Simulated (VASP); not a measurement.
Computed with HSEsol screened hybrid, VASP's PBE PAW potentials (set 64) (plane waves; VASP).

VASP ran on this input.

### POSCAR
```
SrTe
1.0
  0.0000000000   3.3957540860   3.3957540860
  3.3957540860   0.0000000000   3.3957540860
  3.3957540860   3.3957540860   0.0000000000
Sr Te
1 1
Direct
  0.0000000000   0.0000000000   0.0000000000
  0.5000000000   0.5000000000   0.5000000000
```

INCAR:
```
SYSTEM = SrTe
PREC = Accurate
ENCUT = 520
EDIFF = 1E-6
NELM = 60
ALGO = Normal
LREAL = .FALSE.
LASPH = .TRUE.
ISMEAR = 0
SIGMA = 0.05
GGA = PS
HFSCREEN = 0.2
AEXX = 0.25
LHFCALC = .TRUE.
PRECFOCK = Fast
ISYM = 3
LMAXMIX = 4
LWAVE = .FALSE.
LCHARG = .FALSE.
ISIF = 2
```

File KPOINTS:
```
Regular mesh
0
gamma
  6 6 6
0 0 0
```

POTCAR, in this order: Sr_sv Te (PBE.64 set). Program: vasp_std. Read from the step before: WAVECAR.

Output

File OUTCAR:
```
 ion  position               nearest neighbor table
   1  0.000  0.000  0.000-   2 3.40   2 3.40   2 3.40   2 3.40   2 3.40   2 3.40
   2  0.500  0.500  0.500-   1 3.40   1 3.40   1 3.40   1 3.40   1 3.40   1 3.40
  LATTYP: Found a face centered cubic cell.
 ALAT       =     6.7915081720
 Subroutine PRICEL returns:
 Original cell was already a primitive cell.
 Subroutine GETGRP returns: Found 48 space group operations
The static configuration has the point symmetry O_h .
The dynamic configuration has the point symmetry O_h .
 Subroutine INISYM returns: Found 48 space group operations
 Subroutine IBZKPT returns following result:
 Found     16 irreducible k-points:

 Following reciprocal coordinates:
            Coordinates               Weight
  0.000000  0.000000  0.000000      1.000000
  0.166667  0.000000  0.000000      8.000000
  0.333333  0.000000  0.000000      8.000000
  0.500000  0.000000  0.000000      4.000000
  0.166667  0.166667  0.000000      6.000000
  0.333333  0.166667  0.000000     24.000000
  0.500000  0.166667  0.000000     24.000000
 -0.333333  0.166667  0.000000     24.000000
 -0.166667  0.166667  0.000000     12.000000
  0.333333  0.333333  0.000000      6.000000
  0.500000  0.333333  0.000000     24.000000
 -0.333333  0.333333  0.000000     12.000000
  0.500000  0.500000  0.000000      3.000000
  0.500000  0.333333  0.166667     24.000000
 -0.333333  0.333333  0.166667     24.000000
 -0.333333  0.500000  0.166667     12.000000
 Subroutine IBZKPT_HF returns following result:
   k-points           NKPTS =     16   k-points in BZ     NKDIM =    216   number of bands    NBANDS=     12
   number of dos      NEDOS =    301   number of ions     NIONS =      2
   total plane-waves  NPLWV =  46656
   dimension x,y,z NGX =    36 NGY =   36 NGZ =   36
   dimension x,y,z NGXF=    72 NGYF=   72 NGZF=   72
   ions per type =               1   1
   PREC   = accura    normal or accurate (medium, high low for compatibility)
   ISTART =      1    job   : 0-new  1-cont  2-samecut
   ICHARG =      0    charge: 1-file 2-atom 10-const
   ISPIN  =      1    spin polarized calculation?
   LNONCOLLINEAR =      F non collinear calculations
   LSORBIT =      F    spin-orbit coupling
   INIWAV =      1    electr: 0-lowe 1-rand  2-diag
   ENCUT  =  520.0 eV  38.22 Ry    6.18 a.u.   8.93  8.93  8.93*2*pi/ulx,y,z
   NELM   =     60;   NELMIN=  2; NELMDL=  0     # of ELM steps
   EDIFF  = 0.1E-05   stopping-criterion for ELM
   LREAL  =      F    real-space projection
   NLSPLINE    = F    spline interpolate recip. space projectors
   LMAXMIX     =    4 max onsite mixed and CHGCAR
   VOSKOWN=      0    Vosko Wilk Nusair interpolation
   EDIFFG = 0.1E-04   stopping-criterion for IOM
   NSW    =      0    number of steps for IOM
   NBLOCK =      1;   KBLOCK =      1    inner block; outer block
   IBRION =     -1    ionic relax: 0-MD 1-quasi-New 2-CG
   NFREE  =      0    steps in history (QN), initial steepest desc. (CG)
   ISIF   =      2    stress and relaxation
   ISYM   =      3    0-nonsym 1-usesym 2-fastsym
   TEIN   =    0.0    initial temperature
   TEBEG  =    0.0;   TEEND  =   0.0 temperature during run
   SMASS  =  -3.00    Nose mass-parameter (am)
   PSTRESS=    0.0 pullay stress
   NELECT =      16.0000    total number of electrons
   EFERMI =   0.00;   METHOD = LEGACY
   ISMEAR =     0;   SIGMA  =   0.05  broadening in eV -4-tet -1-fermi 0-gaus
   IALGO  =     38    algorithm
   LDIAG  =      T    sub-space diagonalisation (order eigenvalues)
   IMIX   =      1    mixing-type and parameters
     AMIX     =   0.40;   BMIX     =  1.00
     AMIX_MAG =   1.60;   BMIX_MAG =  1.00
     AMIN     =   0.10
   GGA     = PS    functional components
   VOSKOWN =     0    Vosko Wilk Nusair interpolation
...
```

**OSZICAR**
```
       N       E                     dE             d eps       ncg     rms          rms(c)
DAV:   1    -0.982584081331E+01   -0.98258E+01   -0.94668E-01   424   0.694E+00    0.934E+00
DAV:   2    -0.983099295030E+01   -0.51521E-02   -0.25298E-02   588   0.121E+00    0.583E+00
DAV:   3    -0.983001121949E+01    0.98173E-03   -0.11574E-03   464   0.278E-01    0.346E+00
DAV:   4    -0.982964573152E+01    0.36549E-03   -0.50357E-04   480   0.153E-01    0.206E+00
DAV:   5    -0.982955720270E+01    0.88529E-04   -0.20941E-04   604   0.893E-02    0.123E+00
DAV:   6    -0.982953373247E+01    0.23470E-04   -0.41921E-05   556   0.417E-02    0.728E-01
DAV:   7    -0.982952684536E+01    0.68871E-05   -0.12370E-05   580   0.223E-02    0.432E-01
DAV:   8    -0.982952534338E+01    0.15020E-05   -0.26212E-06   480   0.109E-02    0.256E-01
DAV:   9    -0.982952506379E+01    0.27958E-06   -0.74636E-07   300   0.649E-03
   1 F= -.98295251E+01 E0= -.98295251E+01  d E =-.102297E-15
```

File OUTCAR:
```
------------------------ aborting loop because EDIFF is reached ----------------------------------------
  FORCE on cell =-STRESS in cart. coord.  units (eV):
  Direction    XX          YY          ZZ          XY          YZ          ZX
  --------------------------------------------------------------------------------------
  Total       -1.1744331     -1.1744331     -1.1744331      0.0000000      0.0000000     -0.0000000
  in kB      -24.0270355    -24.0270355    -24.0270355      0.0000000      0.0000000     -0.0000000
  external PRESSURE =     -24.0270355 kB  Pullay stress =       0.0000000 kB
  volume of cell :       78.31
      direct lattice vectors                 reciprocal lattice vectors
     0.000000000  3.395754086  3.395754086    -0.147242700  0.147242700  0.147242700
     3.395754086  0.000000000  3.395754086     0.147242700 -0.147242700  0.147242700
     3.395754086  3.395754086  0.000000000     0.147242700  0.147242700 -0.147242700
 POSITION                                       TOTAL-FORCE (eV/Angst)
 -----------------------------------------------------------------------------------
      0.00000      0.00000      0.00000         0.000000      0.000000     -0.000000
      3.39575      3.39575      3.39575        -0.000000     -0.000000      0.000000
 -----------------------------------------------------------------------------------
    total drift:                                0.000003      0.000005      0.000005
  FREE ENERGIE OF THE ION-ELECTRON SYSTEM (eV)
  ---------------------------------------------------
  free  energy   TOTEN  =        -9.8295250638 eV

  energy  without entropy=       -9.8295250638  energy(sigma->0) =       -9.82952506

  exchange ACFDT corr.  =         0.00000000  see jH, gK, PRB 81, 115126
```
(Selected blocks of OUTCAR.)

The compound is SrTe in the rock salt structure. This cell is one point of a volume scan, at 1.03 of the reference volume. The cell's shape comes from a PBE relaxation.
